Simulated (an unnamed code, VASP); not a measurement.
# AlN: VASP beside the unnamed code

Aim: how closely do two programs agree when they are given the same cell, functional and k mesh?

Program: the unnamed code. Level of theory: plane waves, with VASP 6.6.1 beside it; band structure at PBE and single point at PBE. Results are calculated unless marked as measured.

## (1) Starting point

The cell holds 2 atoms: 1 Al and 1 N. Cell: a = 2.919 Å, b = 2.919 Å, c = 8.000 Å, α = 90.0°, β = 90.0°, γ = 120.0°. Vacuum lies along c.

Structure file:

```cif
data_structure
_symmetry_space_group_name_H-M 'P 1'
_symmetry_Int_Tables_number 1
_cell_length_a 2.9193
_cell_length_b 2.9193
_cell_length_c 8.0000
_cell_angle_alpha 90.000
_cell_angle_beta 90.000
_cell_angle_gamma 120.000
_cell_volume 59.04
loop_
_atom_site_label
_atom_site_type_symbol
_atom_site_fract_x
_atom_site_fract_y
_atom_site_fract_z
_atom_site_occupancy
Al1 Al 0.33333 0.66667 0.50003 1
N2 N 0.66667 0.33333 0.49997 1
```

## (2) VASP: band structure, PBE

Levels along a path test the potential and the projectors away from the mesh points.

Lines of VASP's logs that name or quote its potential files are left out.

INCAR reads:

```
SYSTEM = AlN
PREC = Accurate
ENCUT = 450
EDIFF = 1E-08
NELM = 100
ISMEAR = 0
SIGMA = 0.01
LREAL = .FALSE.
ALGO = Normal
GGA = PE
NBANDS = 10
LORBIT = 11
LWAVE = .TRUE.
LCHARG = .FALSE.
KPAR = 8
```

POSCAR reads:

```
AlN
1.0
    2.9192576153      0.0000000000      0.0000000000
   -1.4596288076      2.5281512550      0.0000000000
    0.0000000000      0.0000000000      8.0000000000
Al N
1 1
Direct
    0.3333333333      0.6666666667      0.5000312001
    0.6666666667      0.3333333333      0.4999687999
```

KPOINTS reads:

```
Automatic mesh
0
Gamma
9 9 1
0 0 0
```

KPOINTS_OPT reads:

```
Line mode
12
Line-mode
Reciprocal
  0.00000000   0.00000000   0.00000000 GAMMA
  0.50000000   0.00000000   0.00000000 M

  0.50000000   0.00000000   0.00000000 M
  0.33333333   0.33333333   0.00000000 K

  0.33333333   0.33333333   0.00000000 K
  0.00000000   0.00000000   0.00000000 GAMMA

  0.00000000   0.00000000   0.00000000 GAMMA
  0.00000000   0.00000000   0.50000000 A

  0.00000000   0.00000000   0.50000000 A
  0.50000000   0.00000000   0.50000000 L

  0.50000000   0.00000000   0.50000000 L
  0.33333333   0.33333333   0.50000000 H

  0.33333333   0.33333333   0.50000000 H
  0.00000000   0.00000000   0.50000000 A

  0.50000000   0.00000000   0.50000000 L
  0.50000000   0.00000000   0.00000000 M

  0.33333333   0.33333333   0.00000000 K
  0.33333333   0.33333333   0.50000000 H
```

The projector-augmented-wave data sets are Al_GW and N_GW (PBE family, release 64).

Run with:

```sh
> mpirun -np 8 vasp_std
```

Numbers of over 12 decimals in the logs are rounded to 6 here.

The log of the run:

```text
[banner, memory and clock lines left out]
running    8 mpi-ranks, on    1 nodes
 distrk:  each k-point on    1 cores,    8 groups
 distr:  one band on    1 cores,    1 groups

 POSCAR found type information on POSCAR AlN
 POSCAR found :  2 types and       2 ions
|                                                                             |
|           W    W    AA    RRRRR   N    N  II  N    N   GGGG   !!!           |
|           W    W   A  A   R    R  NN   N  II  NN   N  G    G  !!!           |
|           W    W  A    A  R    R  N N  N  II  N N  N  G       !!!           |
|           W WW W  AAAAAA  RRRRR   N  N N  II  N  N N  G  GGG   !            |
|           WW  WW  A    A  R   R   N   NN  II  N   NN  G    G                |
|           W    W  A    A  R    R  N    N  II  N    N   GGGG   !!!           |
|                                                                             |
|     For optimal performance we recommend to set                             |
|       NCORE = 2 up to number-of-cores-per-socket                            |
|     NCORE specifies how many cores store one orbital (NPAR=cpu/NCORE).      |
|     This setting can greatly improve the performance of VASP for DFT.       |
|     The default, NCORE=1 might be grossly inefficient on modern             |
|     multi-core architectures or massively parallel machines. Do your        |
|     Unfortunately you need to use the default for GW and RPA                |
|     calculations (for HF NCORE is supported but not extensively tested      |
|     yet).                                                                   |
|                                                                             |

 LDA part: xc-table for (Slater+PW92), standard interpolation
 POSCAR, INCAR and KPOINTS ok, starting setup
 FFT: planning ... GRIDC
 FFT: planning ... GRID_SOFT
 FFT: planning ... GRID
 WAVECAR not read
 entering main loop
       N       E                     dE             d eps       ncg     rms          rms(c)
DAV:   1     0.388301711163E+02    0.38830E+02   -0.31848E+03   240   0.547E+02
DAV:   2    -0.143615356723E+02   -0.53192E+02   -0.50571E+02   324   0.153E+02
DAV:   3    -0.181876688084E+02   -0.38261E+01   -0.38139E+01   308   0.470E+01
DAV:   4    -0.182231618165E+02   -0.35493E-01   -0.35486E-01   344   0.505E+00
DAV:   5    -0.182233952502E+02   -0.23343E-03   -0.23343E-03   320   0.366E-01    0.113E+01
DAV:   6    -0.136857087400E+02    0.45377E+01   -0.20939E+01   366   0.328E+01    0.280E+00
DAV:   7    -0.134724850007E+02    0.21322E+00   -0.30255E-01   294   0.294E+00    0.188E+00
DAV:   8    -0.133095863158E+02    0.16290E+00   -0.18471E-01   270   0.439E+00    0.341E-01
DAV:   9    -0.133008861667E+02    0.87001E-02   -0.13760E-01   328   0.181E+00    0.533E-01
DAV:  10    -0.132975970402E+02    0.32891E-02   -0.37811E-02   310   0.130E+00    0.126E-01
DAV:  11    -0.133014631055E+02   -0.38661E-02   -0.31479E-03   244   0.443E-01    0.783E-02
DAV:  12    -0.133024140278E+02   -0.95092E-03   -0.48505E-04   276   0.200E-01    0.150E-02
DAV:  13    -0.133024123588E+02    0.16690E-05   -0.33936E-05   260   0.353E-02    0.462E-03
DAV:  14    -0.133024239380E+02   -0.11579E-04   -0.49502E-06   278   0.167E-02    0.113E-03
DAV:  15    -0.133024242309E+02   -0.29290E-06   -0.17455E-07   318   0.292E-03    0.260E-04
DAV:  16    -0.133024243257E+02   -0.94855E-07   -0.30016E-08   288   0.907E-04    0.113E-04
DAV:  17    -0.133024243246E+02    0.11060E-08   -0.27743E-09   308   0.345E-04
   1 F= -.13302424E+02 E0= -.13302424E+02  d E =-.516355E-14
 Start KPOINTS_OPT (optional k-point list driver)
k-point batch [1-12\108]
       N       E                     dE             ncg
DAV:   1    -0.157877667264E+03   -0.19855E+04      240
DAV:   2    -0.587019698331E+03   -0.42914E+03      348
DAV:   3    -0.624583907835E+03   -0.37564E+02      278
DAV:   4    -0.624993507079E+03   -0.40960E+00      374
DAV:   5    -0.624997182130E+03   -0.36751E-02      286
DAV:   6    -0.624997212862E+03   -0.30732E-04      374
DAV:   7    -0.624997212924E+03   -0.61829E-07      296
DAV:   8    -0.624997212924E+03   -0.66370E-09      392
[...]
k-point batch [97-108\108]
       N       E                     dE             ncg
DAV:   1    -0.569126769944E+02   -0.41245E+04      240
DAV:   2    -0.610863917613E+03   -0.55395E+03      286
DAV:   3    -0.649815052907E+03   -0.38951E+02      424
DAV:   4    -0.649953113094E+03   -0.13806E+00      336
DAV:   5    -0.649953580710E+03   -0.46762E-03      380
DAV:   6    -0.649953582354E+03   -0.16437E-05      378
DAV:   7    -0.649953582361E+03   -0.68627E-08      402
 writing wavefunctions
```

OUTCAR, selected parts (step 2):

```text
ion  position               nearest neighbor table
   1  0.333  0.667  0.500-   2 1.69   2 1.69   2 1.69
   2  0.667  0.333  0.500-   1 1.69   1 1.69   1 1.69

  LATTYP: Found a hexagonal cell.
 ALAT       =     2.9192576153
 C/A-ratio  =     2.7404227561

 Subroutine GETGRP returns: Found  6 space group operations
 (whereof  6 operations were pure point group operations)

The static configuration has the point symmetry C_3v.

 Found     12 irreducible k-points:

   k-points           NKPTS =     12   k-points in BZ     NKDIM =     12   number of bands    NBANDS=     10

   dimension x,y,z NGX =    20 NGY =   20 NGZ =   56
   dimension x,y,z NGXF=    40 NGYF=   40 NGZF=  112

   ENCUT  =  450.0 eV  33.07 Ry    5.75 a.u.   5.05  5.05 13.84*2*pi/ulx,y,z

   NELECT =       8.0000    total number of electrons

 k-points in reciprocal lattice and weights: Automatic mesh
   0.00000000  0.00000000  0.00000000       0.012
   0.11111111 -0.00000000  0.00000000       0.074
   0.22222222 -0.00000000  0.00000000       0.074
   0.33333333 -0.00000000  0.00000000       0.074
   0.44444444 -0.00000000  0.00000000       0.074
   0.11111111  0.11111111  0.00000000       0.074
   0.22222222  0.11111111  0.00000000       0.148
   0.33333333  0.11111111  0.00000000       0.148
   0.44444444  0.11111111  0.00000000       0.074
   0.22222222  0.22222222  0.00000000       0.074
   0.33333333  0.22222222  0.00000000       0.148
   0.33333333  0.33333333  0.00000000       0.025

 average (electrostatic) potential at core
       1 -56.0378       2 -66.1795

 E-fermi :  -1.8139

 k-point     1 :       0.0000    0.0000    0.0000
  band No.  band energies     occupation
      1     -16.0901      2.00000
      2      -4.5387      2.00000
      3      -2.2808      2.00000
      4      -2.2808      2.00000
      5       1.2713      0.00000
      6       4.4791      0.00000
      7       4.9273      0.00000
      8       9.8993      0.00000
      9      10.4896      0.00000
    ...

 k-point     2 :       0.1111   -0.0000    0.0000
  band No.  band energies     occupation
      1     -15.9230      2.00000
      2      -4.3423      2.00000
      3      -2.9387      2.00000
      4      -2.3759      2.00000
      5       1.6474      0.00000
      6       4.6150      0.00000
      7       5.3177      0.00000
      8       9.9963      0.00000
      9      10.2754      0.00000
    ...

 k-point     3 :       0.2222   -0.0000    0.0000
  band No.  band energies     occupation
      1     -15.4593      2.00000
      2      -4.3529      2.00000
      3      -3.7862      2.00000
      4      -2.6063      2.00000
      5       2.5748      0.00000
      6       4.8856      0.00000
      7       6.2423      0.00000
      8       9.2127      0.00000
      9       9.6522      0.00000
    ...

  Total        8.8504506      8.8504506     -0.2348811      0.0000000     -0.0000000      0.0000000
  in kB      240.1654349    240.1654349     -6.3737223      0.0000000     -0.0000000      0.0000000
  external PRESSURE =     157.9857158 kB  Pullay stress =       0.0000000 kB

  energy-cutoff  :      450.00
  volume of cell :       59.04
      direct lattice vectors                 reciprocal lattice vectors
     2.919257615  0.000000000  0.000000000     0.342552845  0.197772977  0.000000000
    -1.459628808  2.528151255  0.000000000     0.000000000  0.395545954  0.000000000
     0.000000000  0.000000000  8.000000000     0.000000000  0.000000000  0.125000000

 POSITION                                       TOTAL-FORCE (eV/Angst)
 -----------------------------------------------------------------------------------
     -0.00000      1.68543      4.00025        -0.000000      0.000000     -0.001233
      1.45963      0.84272      3.99975         0.000000     -0.000000      0.001233
 -----------------------------------------------------------------------------------
    total drift:                                0.000002     -0.000001      0.000022

  FREE ENERGIE OF THE ION-ELECTRON SYSTEM (eV)
  ---------------------------------------------------
  free  energy   TOTEN  =       -13.3024243246 eV

  energy  without entropy=      -13.3024243246  energy(sigma->0) =      -13.30242432

 total charge
# of ion       s       p       d       tot
------------------------------------------
    1        0.518   0.716   0.314   1.549
    2        1.216   2.694   0.000   3.910
--------------------------------------------------
tot          1.735   3.410   0.314   5.459

[... 3 further parts left out ...]
```

## (3) the unnamed code: band structure, PBE

The unnamed code runs on its default PAW (the set named soft_2) files.

The same cell, functional, mesh and smearing now go to the unnamed code, which takes its cutoff from its data sets.

input.yaml reads:

```yaml
crystal:
  lattice:
    - [2.9192576153, 0.0, 0.0]
    - [-1.4596288076, 2.528151255, 0.0]
    - [0.0, 0.0, 8.0]
  atoms:
    - { symbol: Al, position: [0.3333333333, 0.6666666667, 0.5000312001] }
    - { symbol: "N", position: [0.6666666667, 0.3333333333, 0.4999687999] }
hamiltonian:
  xc: pbe
  pseudopotentials: { kind: paw }
kpoints:
  mp_grid: { grid: [9, 9, 1] }
  band_path:
    path:
      - [0.0, 0.0, 0.0]
      - [0.13636, 0.0, 0.0]
      - [0.31818, 0.0, 0.0]
      - [0.5, 0.0, 0.0]
      - [0.4697, 0.06061, 0.0]
      - [0.40909, 0.18182, 0.0]
      - [0.34848, 0.30303, 0.0]
      - [0.33333, 0.33333, 0.0]
      - [0.30303, 0.30303, 0.0]
      - [0.18182, 0.18182, 0.0]
      - [0.06061, 0.06061, 0.0]
      - [0.0, 0.0, 0.0]
      - [0.0, 0.0, 0.18182]
      - [0.0, 0.0, 0.36364]
      - [0.0, 0.0, 0.5]
      - [0.13636, 0.0, 0.5]
      - [0.31818, 0.0, 0.5]
      - [0.5, 0.0, 0.5]
      - [0.4697, 0.06061, 0.5]
      - [0.40909, 0.18182, 0.5]
      - [0.34848, 0.30303, 0.5]
      - [0.30303, 0.30303, 0.5]
      - [0.18182, 0.18182, 0.5]
      - [0.06061, 0.06061, 0.5]
      - [0.5, 0.0, 0.5]
      - [0.5, 0.0, 0.31818]
      - [0.5, 0.0, 0.13636]
      - [0.5, 0.0, 0.0]
      - [0.33333, 0.33333, 0.13636]
      - [0.33333, 0.33333, 0.31818]
      - [0.33333, 0.33333, 0.5]
    npoints: 1
scf:
  occupations: { method: gaussian, width: 0.01 }
  n_extra_bands: 7
output:
  forces: true
  eigenvalues: true
  write_density: true
  write_potential: true
  elf: true
  volumetric_format: npy
```

Run with:

```sh
> dft run input.yaml --threads 2 --pin off --max-ram 4608MiB --backend cpu --events-out ev --progress --plain --runs-dir out
```

The log of the run:

```text
scf.n_extra_bands = 7 over 4 filled bands (N_el = 8.0): the run solves 11 bands
Engine: dft, aarch64-unknown-linux-gnu
Pseudopotentials: kind: paw
Pseudopotential: Al, paw, valence charge 3, recommended cutoff 420 eV (normal), Al.paw
Pseudopotential: N, paw, valence charge 5, recommended cutoff 420 eV (normal), N.paw
Functional definition: PBE
  parameter kappa = 0.804
  parameter beta = 0.066725
  exchange = pbe_x(kappa = kappa, mu = beta*pi^2/3)
  correlation = pbe_c(beta = beta)
Crystal: 2 atoms, lattice volume = 59.043 Å³
Basis set: ecut = 420 eV, 1131 PW (Γ), exchange–correlation on 40×40×108 points (8 copies of the dense FFT grid, shifted against one another)
Bands: 11, of which v1, the nominal top of the filled ones, is band 4 counted from 1 (3 counted from 0)
Symmetry: 6 space group operations
Space group: P3m1 (ITA 156), of the structure as read, at distance tolerance 3.9e-5 Å
k-points: 12 of 81 (time reversal used)
Non-local potential: Al, projectors of the file, l = 0: 2, l = 1: 2, l = 2: 1
Non-local potential: N, projectors of the file, l = 0: 2, l = 1: 2, l = 2: 1
PAW form: soft (Blöchl's): semilocal exchange-correlation on the pseudo side does not see the compensation charge
PAW one-centre angular grid: Al, 110 points (default); XC on 64 Gauss nodes
PAW one-centre angular grid: N, 110 points (default); XC on 64 Gauss nodes
Initial density: superposition of atomic densities (neutral atoms: chi_scale 0, normalization atom), corrected by the library's trained network
Initial wavefunctions: pseudopotential atomic-orbital guess
Functional: x = pbe(κ = 0.804, μ = 0.219515), c = pbe(β = 0.066725)
SCF iter   1: F=—  HF=-922.639809 eV  |F-HF|=—  |Δ(HF+E_count)|=         —  Δρ=1.52e-3  dr2=1.16e-3  ethr=1.77e-3  ⟨swp⟩=6.2  Hψ=986  notcnv=0
preconditioner: auto → none  [insulator: Δε(μ)=3.251 eV  Ē_g=15.055 eV  σ=0.010 eV  W_gap=1.00  n_scr=4 (ndim 8)  ℏωp=13.7 eV  f_vac=0.475  D(μ)=0.00/eV (n_scr^D=0)  ε∞_Penn≈1.8]
SCF iter   2: F=—  HF=-922.641857 eV  |F-HF|=—  |Δ(HF+E_count)|=   2.05e-3  Δρ=7.34e-4  dr2=2.87e-4  ethr=1.45e-5  ⟨swp⟩=3.1  Hψ=370  notcnv=0  defer=22
SCF iter   3: F=—  HF=-922.642666 eV  |F-HF|=—  |Δ(HF+E_count)|=   8.09e-4  Δρ=4.40e-4  dr2=9.87e-5  ethr=3.59e-6  ⟨swp⟩=3.2  Hψ=272  notcnv=0  defer=22
SCF iter   4: F=—  HF=-922.642966 eV  |F-HF|=—  |Δ(HF+E_count)|=   3.00e-4  Δρ=5.63e-5  dr2=2.23e-6  ethr=1.23e-6  ⟨swp⟩=3.3  Hψ=255  notcnv=0  defer=22
SCF iter   5: F=—  HF=-922.642968 eV  |F-HF|=—  |Δ(HF+E_count)|=   2.14e-6  Δρ=1.72e-5  dr2=1.05e-7  ethr=2.79e-8  ⟨swp⟩=2.7  Hψ=205  notcnv=0  defer=22
SCF iter   6: F=-922.642969 eV  HF=-922.642969 eV  |F-HF|=1.91e-9  |Δ(HF+E_count)|=   5.99e-7  Δρ=1.31e-6  dr2=7.24e-10  ethr=1.25e-9  ⟨swp⟩=13.7  Hψ=982  notcnv=0
SCF 1 converged in 6 iterations: F = -922.642969 eV  dr2 = 7.24e-10
  greatest PAW one-centre occupation: 0.807 electrons in one spin orbital (limit 2), on the N atom at site 1 (counted from 0), in its partial waves of l = 0
NSCF: frozen V_eff on 31 k-points
WARN: The output density's exchange-correlation potential varies sharply where the density is thin. Do not read a vacuum level from v_tot or v_xc, or from such a field of the output density. On a cell that repeats whose density bears no net charge and no dipole along the vacuum's axis use v_es (v_loc + v_h of the components); under efield.dipole_correction with no amplitude use v_es + v_field, which holds any externa [...]
SCF converged after 6 iterations
Free energy (F): -922.642969 eV
Harris-Foulkes:  -922.642969 eV  (|F-HF|=1.91e-9)
Internal energy: -922.642969 eV  (E = F + TS)
E sigma→0 (E₀):  -922.642969 eV
Fermi energy:    0.417504 eV
--- Per-component energies (eV) ---
  E_band       = -47.251945
  E_kinetic    = 164.078387
  E_local      = -866.883671  (includes V_loc(G=0)·N_el)
  E_nonlocal   = 58.510447
  E_hartree    = 365.150691
  E_xc         = -102.380504
  E_vxc        = -108.400840  (∫ρ·V_xc dr)
  E_paw        = -596.746230  (= ΣΔE_a)
  E_vpaw       = -24.857413  (= ΣTr[D̂ρ^β])
  E_aug_tail   = 0.000104  (compensation charges beyond the density's cutoff)
  E_ewald      = 55.627807
  E_smearing   = -0.000000  (= −TS)
  E_closure    = 0.000000  (closes the sum)
  Σ components = -922.642969   (vs F -922.642969, Δ=0.00e0)
--- Forces (eV/Å), atoms counted from 1 ---
  atom   1  Al    -0.00000000    -0.00000000    -0.00121976
  atom   2  N      0.00000000     0.00000000     0.00118246
  max |Σ_I F_I| component: 3.73e-5 eV/Å
--- Band table (eV; the first three rows and the last of 12) ---
  k-point 0: bands = [-15.3514, -3.8155, -1.5854, -1.5854, 1.9852, 5.1976, 5.6344, 10.6009, ... 3 higher]
  k-point 1: bands = [-15.1846, -3.6204, -2.2387, -1.6796, 2.3614, 5.3334, 6.0247, 10.7077, ... 3 higher]
  k-point 2: bands = [-14.7219, -3.6428, -3.0659, -1.9051, 3.2889, 5.6051, 6.9500, 9.9343, ... 3 higher]
  k-point 11: bands = [-13.2724, -5.0031, -4.7563, -1.1502, 5.9128, 7.7264, 8.1801, 9.0859, ... 3 higher]
```

Elapsed: 1.9 s, on 2 threads of Arm Neoverse N1, shared host; peak memory 0.27 GiB; 3.4 s of CPU time.

(Part 1 of 2 ends here.)

[Lines on the potential files, build, host, timing and source positions are cut from VASP's logs without a mark.]

[Logs are printed without paths, hosts, clocks, repeated set-up lines and the standing remarks that a program may print on its own settings, such as how far it seeks lower states.]

[Hosts, paths, dates, database ids (printed as entryN), source tags and the programs' standing remarks are cut or masked in the printed files.]
